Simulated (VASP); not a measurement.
Here is a VASP 6.6.1 calculation.

The input INCAR:

```
SYSTEM = In5GaAsP5
PREC = Accurate
ENCUT = 520
EDIFF = 1E-7
ISMEAR = -1
SIGMA = 0.05
LREAL = .FALSE.
LASPH = .TRUE.
NELM = 100
ALGO = Normal
ISIF = 2
LWAVE = .FALSE.
LCHARG = .TRUE.
GGA = PS
LELF = .TRUE.
LVHAR = .TRUE.
NBANDS = 66
```

File KPOINTS:

```
Automatic mesh
0
G
  4 3 1
  0 0 0
```

File POSCAR:

```
In5GaAsP5
1.0
    2.8300000000     -2.8300000000      0.0000000000
    0.0000000000      0.0000000000      5.6600000000
   -8.9668970000     -8.9668970000      0.0000000000
In P As Ga
5 5 1 1
Direct
    0.9813280000      0.0461960000      0.6786770000
    0.0182060000      0.9732190000      0.9929800000
    0.0169990000      0.0081980000      0.3351220000
    0.4942620000      0.4959630000      0.5044050000
    0.5004920000      0.5125140000      0.1615290000
    0.9832520000      0.2825490000      0.5090130000
    0.0032920000      0.2748310000      0.1561310000
    0.5308820000      0.7405550000      0.3414820000
    0.5243190000      0.7313560000      0.6651880000
    0.5004400000      0.7696850000      0.0114500000
    0.9847350000      0.2447830000      0.8484490000
    0.5140900000      0.5180980000      0.8306390000
```

Potentials or basis: VASP PAW PBE potentials, release 64 (In_d, P, As, Ga_d).

Run with:

```sh
$ cat potpaw_PBE.64/In_d/POTCAR potpaw_PBE.64/P/POTCAR potpaw_PBE.64/As/POTCAR potpaw_PBE.64/Ga_d/POTCAR > POTCAR
$ mpirun -np 1 vasp_std > vasp.out
```

Predict the largest force.

2.998 eV/Å.

Predict the pressure.

5.7 GPa.

What does it give for the band gap on the k mesh?

0.41 eV.

Forces in eV/Å, atoms in the order of the input:
```
In   1.491  0.661 -1.824
In  -2.115 -0.291  1.403
In   0.387 -0.169  0.655
In  -0.286  0.931  1.413
In  -0.880 -1.072  0.102
P    1.066 -0.364 -2.531
P   -0.483 -0.393 -1.787
P    0.090  0.973  0.292
P   -1.710 -0.799  1.289
P    2.242  0.265 -1.973
As   0.917  0.105  2.851
Ga  -0.721  0.154  0.110
```

Caveat: the k points lie up to 0.50 Å⁻¹ apart; semilocal functionals underestimate gaps, and a narrow one can read as zero; the PAW data sets were made with another functional, which shifts forces and pressure a little; spin-orbit coupling is left out, which moves the levels of the heavy elements.

The PBEsol single point behind this (12 atoms in its input) needed 3.7 min on one MPI rank of Intel Xeon Platinum 8488C (Sapphire Rapids). The host was shared, so the time is rough.
